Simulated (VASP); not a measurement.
**A VASP 6.6.1 single-point calculation on SrHfO₃**

INCAR

```
LWAVE = .FALSE.
NSW = 0
EDIFF = 1E-7
LREAL = .FALSE.
NELM = 120
LCHARG = .FALSE.
IBRION = -1
IMIX = 1
LASPH = .TRUE.
GGA = PE
AMIX = 0.1
NBANDS = 27
PREC = Accurate
SIGMA = 0.02
ISMEAR = -1
ISIF = 2
ENCUT = 520
```

KPOINTS

```
KPOINTS created by Atomic Simulation Environment
0
Gamma
6 6 6
0 0 0
```

POSCAR

```
Sr Hf O
 1.0000000000000000
     4.0768810655000003    0.0000000000000000    0.0000000000000000
     0.0000000000000000    4.0768810655000003    0.0000000000000000
     0.0000000000000000    0.0000000000000000    4.1362173767000003
 Sr  Hf  O
   1   1   3
Cartesian
  0.0000000000000000  0.0000000000000000  0.0000000000000000
  2.0384405327499997  2.0384405327499997  2.0681086883499997
  2.0384405327499997  2.0384405327499997  0.0000000000000000
  2.0384405327499997  0.0000000000000000  2.0681086883499997
  0.0000000000000000  2.0384405327499997  2.0681086883499997
```

The recommended PBE PAW datasets give the neutral cell 38 valence electrons.

Command

```
mpirun -np 1 vasp_std
```

OSZICAR

```
N       E                     dE             d eps       ncg     rms          rms(c)
DAV:   1     0.212180708925E+03    0.21218E+03   -0.21692E+04  2160   0.140E+03
DAV:   2    -0.380158002209E+02   -0.25020E+03   -0.24290E+03  2656   0.325E+02
DAV:   3    -0.497056883635E+02   -0.11690E+02   -0.11635E+02  2827   0.654E+01
DAV:   4    -0.500726360502E+02   -0.36695E+00   -0.36653E+00  3375   0.878E+00
DAV:   5    -0.500761842084E+02   -0.35482E-02   -0.35480E-02  2786   0.844E-01    0.675E+01
DAV:   6    -0.469460221403E+02    0.31302E+01   -0.18853E+00  2491   0.776E+00    0.642E+01
DAV:   7    -0.452372259156E+02    0.17088E+01   -0.12137E+00  2679   0.610E+00    0.618E+01
DAV:   8    -0.443261670313E+02    0.91106E+00   -0.65026E-01  2619   0.446E+00    0.588E+01
DAV:   9    -0.438404242416E+02    0.48574E+00   -0.33691E-01  2737   0.314E+00    0.551E+01
DAV:  10    -0.435795894026E+02    0.26083E+00   -0.17791E-01  2712   0.229E+00    0.514E+01
...
DAV:  75    -0.432222595166E+02   -0.29105E-06   -0.16878E-08  1536   0.972E-04    0.638E-02
DAV:  76    -0.432222597677E+02   -0.25104E-06   -0.14219E-08  1455   0.889E-04    0.574E-02
DAV:  77    -0.432222599840E+02   -0.21635E-06   -0.11924E-08  1384   0.813E-04    0.517E-02
DAV:  78    -0.432222601709E+02   -0.18684E-06   -0.10105E-08  1378   0.743E-04    0.465E-02
DAV:  79    -0.432222603322E+02   -0.16133E-06   -0.84415E-09  1308   0.678E-04    0.418E-02
DAV:  80    -0.432222604714E+02   -0.13915E-06   -0.70967E-09  1238   0.620E-04    0.376E-02
DAV:  81    -0.432222605917E+02   -0.12035E-06   -0.59806E-09  1228   0.566E-04    0.338E-02
DAV:  82    -0.432222606957E+02   -0.10399E-06   -0.50031E-09  1173   0.517E-04    0.304E-02
DAV:  83    -0.432222607857E+02   -0.90005E-07   -0.42158E-09  1204   0.472E-04
   1 F= -.43222261E+02 E0= -.43222261E+02  d E =-.334987E-13
```

From OUTCAR

```
k-points           NKPTS =     40   k-points in BZ     NKDIM =     40   number of bands    NBANDS=     27

   NELECT =      38.0000    total number of electrons

   dimension x,y,z NGX =    30 NGY =   30 NGZ =   32
   dimension x,y,z NGXF=    60 NGYF=   60 NGZF=   64

  energy-cutoff  :      520.00
  volume of cell :       68.75
      direct lattice vectors                 reciprocal lattice vectors
     4.076881066  0.000000000  0.000000000     0.245285546  0.000000000  0.000000000
     0.000000000  4.076881066  0.000000000     0.000000000  0.245285546  0.000000000
     0.000000000  0.000000000  4.136217377     0.000000000  0.000000000  0.241766791

 k-points in reciprocal lattice and weights: KPOINTS created by Atomic Simulation Env
   0.00000000  0.00000000  0.00000000       0.005
   0.16666667  0.00000000  0.00000000       0.019
   0.33333333  0.00000000  0.00000000       0.019
   0.50000000  0.00000000  0.00000000       0.009
   0.16666667  0.16666667  0.00000000       0.019
   0.33333333  0.16666667  0.00000000       0.037
   0.50000000  0.16666667  0.00000000       0.019
   0.33333333  0.33333333  0.00000000       0.019
   ...

 E-fermi :   3.0890

 k-point     1 :       0.0000    0.0000    0.0000
  band No.  band energies     occupation
      1     -30.8088      2.00000
      2     -25.9912      2.00000
      3     -25.9912      2.00000
      4     -25.9773      2.00000
      5     -14.4811      2.00000
      6     -13.8157      2.00000
      7     -13.7453      2.00000
      8     -12.7747      2.00000
      9     -12.7619      2.00000
     10     -12.7619      2.00000
     11       0.4623      2.00000
     12       0.5601      2.00000
     13       0.5601      2.00000
     14       1.4797      2.00000
     15       1.5243      2.00000
     16       1.5243      2.00000
     17       2.2171      2.00000
     18       2.2630      2.00000
     19       2.2630      2.00000
     20       6.3045      0.00000
     21       6.3045      0.00000
     22       6.3804      0.00000
     23       7.2983      0.00000
     24       7.5206      0.00000
     25       7.6314      0.00000
     26      11.0808      0.00000
     27      11.1116      0.00000

 k-point     2 :       0.1667    0.0000    0.0000
  band No.  band energies     occupation
      1     -30.8064      2.00000
      2     -26.0355      2.00000
      3     -25.9897      2.00000
      4     -25.9758      2.00000
      5     -14.4821      2.00000
      6     -13.7590      2.00000
      7     -13.6731      2.00000
      8     -12.7696      2.00000
      9     -12.7566      2.00000
     10     -12.6176      2.00000
     11       0.1640      2.00000
     12       0.4170      2.00000
     13       0.5093      2.00000
     14       1.2065      2.00000
     15       1.2543      2.00000
     16       1.3290      2.00000
     17       1.4528      2.00000
     18       2.1368      2.00000
     19       2.1835      2.00000
     20       6.4285      0.00000
     21       6.9738      0.00000
     22       7.0437      0.00000
     23       7.8377      0.00000
     24       7.9589      0.00000
     25       8.0362      0.00000
     26      10.7967      0.00000
     27      11.1976      0.00000

 ...

  Total        2.9326573      2.9326573      1.0885889      0.0000000      0.0000000      0.0000000
  in kB       68.3458991     68.3458991     25.3696831      0.0000000      0.0000000      0.0000000
  external PRESSURE =      54.0204937 kB  Pullay stress =       0.0000000 kB

 POSITION                                       TOTAL-FORCE (eV/Angst)
 -----------------------------------------------------------------------------------
      0.00000      0.00000      0.00000         0.000000      0.000000      0.000000
      2.03844      2.03844      2.06811         0.000000      0.000000      0.000000
      2.03844      2.03844      0.00000         0.000000      0.000000      0.000000
      2.03844      0.00000      2.06811         0.000000      0.000000      0.000000
      0.00000      2.03844      2.06811         0.000000      0.000000      0.000000
 -----------------------------------------------------------------------------------
    total drift:                                0.000000      0.000000     -0.000000

  FREE ENERGIE OF THE ION-ELECTRON SYSTEM (eV)
  ---------------------------------------------------
  free  energy   TOTEN  =       -43.2222607857 eV

  energy  without entropy=      -43.2222607857  energy(sigma->0) =      -43.22226079
```

It converged. Results: gap between bands v and c on the k mesh 3.75 eV; least direct gap on the k mesh 4.04 eV; pressure 5.4 GPa. Band v is the last that the valence electrons fill when counted band by band, and c is the next.

On sound settings PBE gives a gap of 3.75 eV on its mesh and a pressure of 5.4 GPa for the intended cell.

The run took about 5 min on one core of a shared host (Intel Xeon Platinum 8488C) and held 0.22 GiB at most.
